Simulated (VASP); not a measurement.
OSZICAR of a VASP run on PtTe2 (1T layered):

OSZICAR:
```
       N       E                     dE             d eps       ncg     rms          rms(c)
DAV:   1     0.117985683936E+03    0.11799E+03   -0.92057E+03  1508   0.123E+03
DAV:   2    -0.120114694069E+01   -0.11919E+03   -0.11628E+03  1934   0.208E+02
DAV:   3    -0.590386904684E+01   -0.47027E+01   -0.46663E+01  1815   0.454E+01
DAV:   4    -0.597259009834E+01   -0.68721E-01   -0.68673E-01  2179   0.582E+00
DAV:   5    -0.597315640284E+01   -0.56630E-03   -0.56630E-03  1977   0.445E-01    0.974E+00
DAV:   6    -0.575647447589E+01    0.21668E+00   -0.34118E+00  1535   0.171E+01    0.682E+00
DAV:   7    -0.557478329092E+01    0.18169E+00   -0.72996E-01  1521   0.884E+00    0.315E+00
DAV:   8    -0.557079982422E+01    0.39835E-02   -0.84607E-02  1710   0.215E+00    0.961E-01
DAV:   9    -0.556696359075E+01    0.38362E-02   -0.17761E-02  1745   0.137E+00    0.396E-01
DAV:  10    -0.556758282156E+01   -0.61923E-03   -0.21997E-03  1731   0.365E-01    0.669E-02
DAV:  11    -0.556758514087E+01   -0.23193E-05   -0.18528E-04  1801   0.137E-01    0.597E-02
DAV:  12    -0.556758093806E+01    0.42028E-05   -0.23777E-05  1661   0.400E-02    0.385E-02
DAV:  13    -0.556757656395E+01    0.43741E-05   -0.77636E-06  1647   0.223E-02    0.708E-03
DAV:  14    -0.556757659959E+01   -0.35646E-07   -0.15450E-06  1829   0.107E-02    0.124E-03
DAV:  15    -0.556757657488E+01    0.24714E-07   -0.46700E-08   841   0.200E-03
   1 F= -.55675766E+01 E0= -.55672800E+01  d E =-.556758E+01
       N       E                     dE             d eps       ncg     rms          rms(c)
DAV:   1    -0.557391366091E+01   -0.63371E-02   -0.26978E-01  1500   0.310E+00    0.322E-01
DAV:   2    -0.557419194326E+01   -0.27828E-03   -0.76198E-03  1668   0.566E-01    0.112E-01
DAV:   3    -0.557410432327E+01    0.87620E-04   -0.21401E-04  2196   0.114E-01    0.654E-02
DAV:   4    -0.557407793307E+01    0.26390E-04   -0.12597E-04  1675   0.803E-02    0.262E-02
DAV:   5    -0.557407753810E+01    0.39497E-06   -0.19992E-05  1591   0.393E-02    0.900E-03
DAV:   6    -0.557407742740E+01    0.11071E-06   -0.29198E-06  1788   0.154E-02    0.472E-03
DAV:   7    -0.557407754782E+01   -0.12042E-06   -0.18217E-07  1302   0.360E-03    0.184E-03
DAV:   8    -0.557407767337E+01   -0.12555E-06   -0.39441E-08   827   0.208E-03    0.462E-04
DAV:   9    -0.557407770315E+01   -0.29777E-07   -0.93295E-09   799   0.108E-03
   2 F= -.55740777E+01 E0= -.55739209E+01  d E =-.650113E-02
       N       E                     dE             d eps       ncg     rms          rms(c)
DAV:   1    -0.557683260609E+01   -0.27549E-02   -0.18780E+00  1500   0.816E+00    0.797E-01
DAV:   2    -0.557893699819E+01   -0.21044E-02   -0.53850E-02  1675   0.149E+00    0.288E-01
DAV:   3    -0.557836417484E+01    0.57282E-03   -0.14779E-03  2196   0.292E-01    0.172E-01
DAV:   4    -0.557822513937E+01    0.13904E-03   -0.79942E-04  1710   0.204E-01    0.549E-02
DAV:   5    -0.557823374153E+01   -0.86022E-05   -0.11209E-04  1563   0.817E-02    0.245E-02
DAV:   6    -0.557823460548E+01   -0.86396E-06   -0.14062E-05  1829   0.356E-02    0.149E-02
DAV:   7    -0.557823501714E+01   -0.41166E-06   -0.73548E-07  1780   0.782E-03    0.108E-02
DAV:   8    -0.557823557956E+01   -0.56242E-06   -0.40779E-07  1612   0.652E-03    0.279E-03
DAV:   9    -0.557823570471E+01   -0.12514E-06   -0.69151E-08  1009   0.285E-03    0.527E-04
DAV:  10    -0.557823573390E+01   -0.29192E-07   -0.11181E-08   820   0.121E-03
   3 F= -.55782357E+01 E0= -.55785131E+01  d E =-.106592E-01
       N       E                     dE             d eps       ncg     rms          rms(c)
DAV:   1    -0.557878443997E+01   -0.54874E-03   -0.13288E-01  1500   0.218E+00    0.216E-01
DAV:   2    -0.557896153273E+01   -0.17709E-03   -0.37642E-03  1703   0.392E-01    0.777E-02
DAV:   3    -0.557892673467E+01    0.34798E-04   -0.91736E-05  2168   0.722E-02    0.474E-02
DAV:   4    -0.557892282731E+01    0.39074E-05   -0.57143E-05  1731   0.560E-02    0.134E-02
DAV:   5    -0.557892405548E+01   -0.12282E-05   -0.72232E-06  1598   0.195E-02    0.536E-03
DAV:   6    -0.557892437612E+01   -0.32064E-06   -0.60365E-07  1794   0.769E-03    0.465E-03
DAV:   7    -0.557892444406E+01   -0.67938E-07   -0.75866E-08   862   0.231E-03
   4 F= -.55789244E+01 E0= -.55790801E+01  d E =-.113479E-01
       N       E                     dE             d eps       ncg     rms          rms(c)
DAV:   1    -0.558212053332E+01   -0.31962E-02   -0.16551E-01  1563   0.285E+00    0.333E-01
DAV:   2    -0.558040729320E+01    0.17132E-02   -0.58456E-03  1633   0.591E-01    0.170E-01
DAV:   3    -0.558002549882E+01    0.38179E-03   -0.97223E-04  1717   0.282E-01    0.844E-02
DAV:   4    -0.557990404113E+01    0.12146E-03   -0.39928E-04  1668   0.158E-01    0.597E-02
DAV:   5    -0.557989502867E+01    0.90125E-05   -0.55380E-05  1745   0.672E-02    0.105E-02
DAV:   6    -0.557989600799E+01   -0.97932E-06   -0.46312E-06  1822   0.167E-02    0.561E-03
DAV:   7    -0.557989629293E+01   -0.28494E-06   -0.46215E-07  1716   0.631E-03    0.238E-03
DAV:   8    -0.557989638236E+01   -0.89433E-07   -0.82416E-08  1142   0.282E-03
   5 F= -.55798964E+01 E0= -.55801075E+01  d E =-.971938E-03
       N       E                     dE             d eps       ncg     rms          rms(c)
DAV:   1    -0.558160217431E+01   -0.17059E-02   -0.11096E-01  1563   0.234E+00    0.273E-01
DAV:   2    -0.558045192956E+01    0.11502E-02   -0.39197E-03  1619   0.485E-01    0.139E-01
DAV:   3    -0.558019537778E+01    0.25655E-03   -0.65260E-04  1717   0.231E-01    0.691E-02
DAV:   4    -0.558011372897E+01    0.81649E-04   -0.26797E-04  1661   0.129E-01    0.487E-02
DAV:   5    -0.558010781269E+01    0.59163E-05   -0.36986E-05  1759   0.549E-02    0.859E-03
DAV:   6    -0.558010847252E+01   -0.65983E-06   -0.30946E-06  1801   0.137E-02    0.458E-03
DAV:   7    -0.558010867661E+01   -0.20408E-06   -0.29535E-07  1394   0.517E-03    0.183E-03
DAV:   8    -0.558010874421E+01   -0.67601E-07   -0.61030E-08   939   0.255E-03
   6 F= -.55801087E+01 E0= -.55803661E+01  d E =-.118430E-02
```

### Question
Which electronic solver shows in the log?

### Answer
It is blocked Davidson (ALGO = Normal, or the opening steps of other solvers). The INCAR had ALGO = Normal.

### Question
Can the final energy be trusted as converged?

### Answer
Self-consistency was reached. It stopped with EDIFF = 1E-7, NELM = 100, NSW = 30 and EDIFFG = -0.01 after 6 ionic steps (vdW-DF2, plane waves, VASP's PBE PAW potentials (set 64)).

The compound is PtTe2 in the 1T layered structure. This cell is one point of a volume scan, at 0.97 of the reference volume. Symmetry was kept, so distortions that lower it aren't found.
